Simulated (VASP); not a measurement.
OSZICAR of a VASP run on Li$_{2}$O (antifluorite):

### OSZICAR
```
       N       E                     dE             d eps       ncg     rms          rms(c)
DAV:   1     0.400690743509E+02    0.40069E+02   -0.60958E+03   580   0.127E+03
DAV:   2    -0.111685999148E+02   -0.51238E+02   -0.49139E+02   680   0.230E+02
DAV:   3    -0.160081236633E+02   -0.48395E+01   -0.48221E+01  1022   0.610E+01
DAV:   4    -0.161211972094E+02   -0.11307E+00   -0.11288E+00   774   0.882E+00
DAV:   5    -0.161226561174E+02   -0.14589E-02   -0.14589E-02   832   0.700E-01    0.748E+00
DAV:   6    -0.143838069729E+02    0.17388E+01   -0.98230E+00   586   0.198E+01    0.291E+00
DAV:   7    -0.143485156941E+02    0.35291E-01   -0.24637E-01   666   0.414E+00    0.148E+00
DAV:   8    -0.143475877707E+02    0.92792E-03   -0.59409E-02   694   0.305E+00    0.359E-01
DAV:   9    -0.143464741511E+02    0.11136E-02   -0.69597E-03   726   0.776E-01    0.109E-01
DAV:  10    -0.143469823851E+02   -0.50823E-03   -0.10215E-03   636   0.264E-01    0.528E-02
DAV:  11    -0.143469634260E+02    0.18959E-04   -0.44462E-05   768   0.852E-02    0.114E-02
DAV:  12    -0.143469653149E+02   -0.18890E-05   -0.59801E-06   708   0.241E-02    0.229E-03
DAV:  13    -0.143469655107E+02   -0.19577E-06   -0.86982E-07   744   0.933E-03    0.102E-03
DAV:  14    -0.143469654527E+02    0.57970E-07   -0.26156E-08   504   0.190E-03
   1 F= -.14574486E+02 E0= -.14574486E+02  d E =-.259292E-23
```

### Question
Which electronic solver shows in the log?

### Answer
It is blocked Davidson (ALGO = Normal, or the opening steps of other solvers). The INCAR had ALGO = Normal.

### Question
Can the final energy be trusted as converged?

### Answer
The calculation finished and met its thresholds. It stopped with EDIFF = 1E-7, NELM = 100 (PBE GGA with D4 dispersion, plane waves, VASP's PBE PAW potentials (set 64)).

The compound is Li2O in the antifluorite structure. This cell is one point of a volume scan, at 1.03 of the reference volume.
